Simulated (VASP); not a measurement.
Calculation: PBE GGA, VASP's PBE PAW potentials (set 64) (plane waves; VASP).

Input for VASP

**INCAR**
```
# general
SYSTEM      =  Ga32As31
PREC        =  Normal
ENCUT       =  400
LREAL       =  Auto
LASPH       =  .TRUE.
ISYM        =  0
NELECT      =  249.0

# electronic loop
EDIFF       =  1E-6
NELM        =  100
NELMIN      =  4
ALGO        =  Fast
LMAXMIX     =  4

# smearing
ISMEAR      =  0
SIGMA       =  0.05

# functional
GGA         =  PE

# spin
ISPIN       =  2
MAGMOM      =  63*0.0159
NUPDOWN     =  1

# output
LWAVE       =  .TRUE.
LCHARG      =  .FALSE.
LORBIT      =  11

# other
LHYPERFINE  =  .TRUE.
```

POSCAR:
```
Ga32As31
1
   11.5222104216     0.0000000000     0.0000000000
    0.0000000000    11.5222104216     0.0000000000
    0.0000000000     0.0000000000    11.5222104216
Ga As
32 31
Direct
  0.4989347968   0.0002394442   0.0000688167
  0.7501400084   0.2502418381   0.9995203940
  0.7502553068   0.9990086418   0.2498587998
  0.0001106824   0.9998856223   0.9997266570
  0.2504557242   0.2489420613   0.0001942076
  0.4998980954   0.4998562605   0.9993184952
  0.7511575511   0.7500442219   0.0000871560
  0.2497370889   0.9998784838   0.2487779317
  0.4980860315   0.2474674386   0.2491672290
  0.7512601186   0.5020883993   0.2497724571
  0.5004533806   0.9991446814   0.5008206092
  0.7515377185   0.2504035701   0.4998496334
  0.7509167265   0.0009186341   0.7496115923
  0.9996442957   0.5009612177   0.0005166058
  0.2498248097   0.7500517388   0.9997493609
  0.0009685475   0.2499177391   0.2495123255
  0.2489891365   0.4999446937   0.2497923482
  0.4997640125   0.7513756295   0.2497184603
  0.9999551161   0.0003301121   0.5011465397
  0.2488450688   0.2502575886   0.5004824953
  0.4983704248   0.5026135709   0.5018837595
  0.7503976100   0.7515215232   0.5003840120
  0.2498997364   0.9998751797   0.7503160038
  0.5001847358   0.2496479787   0.7506384019
  0.7502777243   0.5001315810   0.7514380040
  0.0001757514   0.7500952683   0.2487118860
  0.0014089446   0.5003700029   0.5004953527
  0.2501617618   0.7501889087   0.5011634353
  0.9999890779   0.2486917777   0.7503348345
  0.2503343387   0.5010351512   0.7500572600
  0.4987020314   0.7501193828   0.7505170706
  0.0001711147   0.7501637184   0.7502892497
  0.6259453527   0.1257511027   0.1259229298
  0.8738013255   0.3743840495   0.1264100446
  0.8743014609   0.1259493969   0.3739615287
  0.1251576569   0.1249401114   0.1247526968
  0.3761212208   0.3757893271   0.1262275526
  0.6240748854   0.6242629436   0.1259714513
  0.8751892313   0.8748924200   0.1248854612
  0.3754244183   0.1252871274   0.3766153662
  0.8746674783   0.6246857556   0.3764178236
  0.6245639955   0.1267108394   0.6234921121
  0.8744692738   0.3761134174   0.6243415284
  0.8749124820   0.1250502262   0.8750997108
  0.1249453965   0.6250101125   0.1248977990
  0.3748033617   0.8752118833   0.1247364761
  0.1249840832   0.3749990414   0.3748940366
  0.3756534033   0.6244605911   0.3738381437
  0.6250406342   0.8751535085   0.3750376565
  0.1249243863   0.1248590465   0.6251842362
  0.3760314586   0.3741910816   0.6242592997
  0.6263114768   0.6246992205   0.6246345513
  0.8752652101   0.8754224377   0.6253273421
  0.3750936107   0.1249879211   0.8749713626
  0.6249450877   0.3748369642   0.8751009891
  0.8752562089   0.6251585914   0.8752642950
  0.1249033773   0.8750197845   0.3751748397
  0.1253874016   0.6253207462   0.6253023476
  0.3749602777   0.8749397302   0.6252302813
  0.1250006309   0.3751119966   0.8751468813
  0.3749747448   0.6249229635   0.8750946074
  0.6251718582   0.8752432598   0.8749187873
  0.1249931417   0.8749623415   0.8749704766
```

### KPOINTS
```
Automatic mesh
0
gamma
 1 1 1
```

POTCAR, in this order: Ga As (PBE.64 set). Program: vasp_gam. Read from the step before: WAVECAR.

Output

File OSZICAR:
```
       N       E                     dE             d eps       ncg     rms          rms(c)
DAV:   1    -0.257610713050E+03   -0.25761E+03   -0.12545E-05   800   0.668E-03    0.230E-03
RMM:   2    -0.257610712884E+03    0.16574E-06   -0.12691E-06   414   0.197E-03    0.101E-03
RMM:   3    -0.257610712847E+03    0.37278E-07   -0.42371E-07   421   0.940E-04    0.502E-04
RMM:   4    -0.257610712844E+03    0.28504E-08   -0.90862E-08   188   0.498E-04
   1 F= -.25761071E+03 E0= -.25759146E+03  d E =-.385135E-01  mag=     1.0000
```

File OUTCAR:
```
------------------------ aborting loop because EDIFF is reached ----------------------------------------
  FORCE on cell =-STRESS in cart. coord.  units (eV):
  Direction    XX          YY          ZZ          XY          YZ          ZX
  --------------------------------------------------------------------------------------
  Total      -11.7121440    -11.7650927    -11.7271000      0.1584641      0.1272690      0.0849352
  in kB      -12.2670343    -12.3224916    -12.2826989      0.1659717      0.1332986      0.0889592
  external PRESSURE =     -12.2907416 kB  Pullay stress =       0.0000000 kB
  volume of cell :     1529.70
      direct lattice vectors                 reciprocal lattice vectors
    11.522210422  0.000000000  0.000000000     0.086788903  0.000000000  0.000000000
     0.000000000 11.522210422  0.000000000     0.000000000  0.086788903  0.000000000
     0.000000000  0.000000000 11.522210422     0.000000000  0.000000000  0.086788903
 POSITION                                       TOTAL-FORCE (eV/Angst)
 -----------------------------------------------------------------------------------
      5.74883      0.00276      0.00079        -0.008635     -0.010732     -0.011140
      8.64327      2.88334     11.51668         0.002927     -0.006374     -0.005781
      8.64460     11.51079      2.87893         0.012243     -0.003966      0.000276
      0.00128     11.52089     11.51906        -0.000144      0.002202      0.003141
      2.88580      2.86836      0.00224        -0.013531      0.004658     -0.013098
      5.75993      5.75945     11.51436         0.005386      0.015194     -0.001484
      8.65500      8.64217      0.00100         0.010892      0.006313     -0.004821
      2.87752     11.52081      2.86647         0.000730      0.000534      0.010242
      5.73905      2.85137      2.87096        -0.011964      0.000826     -0.019782
      8.65618      5.78517      2.87793         0.017700     -0.000024     -0.016080
      5.76633     11.51236      5.77056        -0.019600     -0.001503     -0.002284
      8.65938      2.88520      5.75937        -0.008728     -0.012111      0.018198
      8.65222      0.01058      8.63718         0.002965     -0.019615      0.006308
     11.51811      5.77218      0.00595         0.011696      0.005998     -0.008959
      2.87853      8.64225     11.51932        -0.000110     -0.000806      0.004789
      0.01116      2.87960      2.87493         0.008733     -0.010106      0.005851
      2.86891      5.76047      2.87816        -0.006629      0.013934      0.002487
      5.75839      8.65751      2.87731        -0.001001     -0.009792     -0.001409
     11.52169      0.00380      5.77432         0.001772     -0.004984      0.007380
      2.86725      2.88352      5.76666         0.004362     -0.011822      0.000959
      5.74233      5.79122      5.78281        -0.010530      0.002059      0.018297
      8.64624      8.65919      5.76553         0.006179     -0.006040      0.009168
      2.87940     11.52077      8.64530         0.002886      0.001745     -0.004275
      5.76323      2.87650      8.64901        -0.005718      0.005035      0.014296
      8.64486      5.76262      8.65823         0.008747      0.007276     -0.020138
      0.00203      8.64276      2.86571         0.003893      0.002959      0.013450
      0.01623      5.76537      5.76681        -0.005626      0.007880      0.010530
      2.88242      8.64383      5.77451        -0.005239      0.002872      0.005988
     11.52208      2.86548      8.64552         0.007454      0.009952     -0.004543
      2.88440      5.77303      8.64232        -0.016022      0.014752      0.008422
      5.74615      8.64303      8.64762         0.007858      0.006680     -0.005130
      0.00197      8.64354      8.64499         0.000199      0.002854     -0.004095
      7.21227      1.44893      1.45091         0.014008     -0.002792      0.000400
     10.06812      4.31373      1.45652        -0.001043     -0.011925     -0.000553
     10.07389      1.45122      4.30886         0.008086     -0.004845     -0.024621
      1.44209      1.43959      1.43743         0.010363     -0.001815     -0.006431
      4.33375      4.32992      1.45442        -0.000120      0.002135      0.002140
      7.19072      7.19289      1.45147        -0.015093      0.003209     -0.002711
     10.08411     10.08069      1.43896        -0.000442     -0.005252     -0.003425
      4.32572      1.44358      4.33944         0.000095      0.005089      0.000864
     10.07810      7.19776      4.33717        -0.006376     -0.006822      0.004854
      7.19636      1.45999      7.18401        -0.002150      0.004019     -0.009056
     10.07582      4.33366      7.19379         0.000802      0.013028      0.005084
     10.08093      1.44086     10.08308         0.002772      0.002628     -0.002729
      1.43965      7.20150      1.43910        -0.006817      0.001653     -0.003065
      4.31856     10.08438      1.43724        -0.001356      0.008424     -0.001613
      1.44009      4.32082      4.31961        -0.006838     -0.001178      0.008696
      4.32836      7.19517      4.30744         0.001417     -0.000397     -0.011595
      7.20185     10.08370      4.32126         0.000970     -0.010265      0.000385
      1.43941      1.43865      7.20350        -0.007977      0.014213      0.010427
      4.33271      4.31151      7.19285         0.000155     -0.008311     -0.006158
      7.21649      7.19792      7.19717        -0.002419     -0.013398     -0.004120
     10.08499     10.08680      7.20515        -0.009307      0.012479     -0.000992
      4.32191      1.44014     10.08160        -0.004603     -0.003391      0.011493
      7.20075      4.31895     10.08310         0.004560      0.006383     -0.006645
     10.08489      7.20321     10.08498        -0.008685     -0.007487      0.011279
      1.43916     10.08216      4.32284         0.002172      0.005017     -0.015704
      1.44474      7.20508      7.20487         0.010382     -0.010466     -0.001718
      4.32037     10.08124      7.20403         0.011217     -0.007127      0.009387
      1.44028      4.32212     10.08363         0.004487     -0.009663      0.007597
      4.32054      7.20049     10.08302         0.001312      0.000556     -0.001345
      7.20336     10.08474     10.08100        -0.006445      0.006188      0.006625
      1.44020     10.08150     10.08159         0.003735      0.004263      0.006489
 -----------------------------------------------------------------------------------
    total drift:                               -0.019375      0.006306      0.007127
  FREE ENERGIE OF THE ION-ELECTRON SYSTEM (eV)
  ---------------------------------------------------
  free  energy   TOTEN  =      -257.6107128437 eV

  energy  without entropy=     -257.5721993377  energy(sigma->0) =     -257.59145609

 total charge

# of ion       s       p       d       tot
------------------------------------------
    1        1.076   1.109   0.120   2.306
    2        1.058   1.131   0.123   2.313
    3        1.058   1.131   0.123   2.313
    4        1.063   1.124   0.123   2.310
    5        1.076   1.108   0.120   2.304
    6        1.058   1.131   0.123   2.312
    7        1.076   1.108   0.120   2.305
    8        1.076   1.109   0.120   2.305
    9        1.122   0.949   0.092   2.162
   10        1.121   0.946   0.092   2.159
   11        1.058   1.132   0.123   2.313
   12        1.122   0.943   0.091   2.156
   13        1.076   1.108   0.120   2.304
   14        1.076   1.109   0.120   2.305
   15        1.063   1.125   0.123   2.310
   16        1.058   1.132   0.123   2.313
   17        1.058   1.132   0.123   2.313
   18        1.058   1.131   0.123   2.312
   19        1.076   1.110   0.120   2.306
   20        1.058   1.131   0.123   2.312
   21        1.121   0.948   0.092   2.161
...
```
(Selected blocks of OUTCAR.)

The cell is charged, with a uniform compensating background.  The supercell is sampled at Γ alone, which is coarse: total energies, pressure and levels can be off, energies of defects by several tenths of an eV.

The cell is a supercell with a defect, built from GaAs (zinc blende): vac_As, charge +2. The +2 is the charge of the cell: the unpaired spin isn't held at the vacancy but spread thinly over the whole cell, as for a hole in the valence band, so this isn't a localised +2 state of the vacancy.
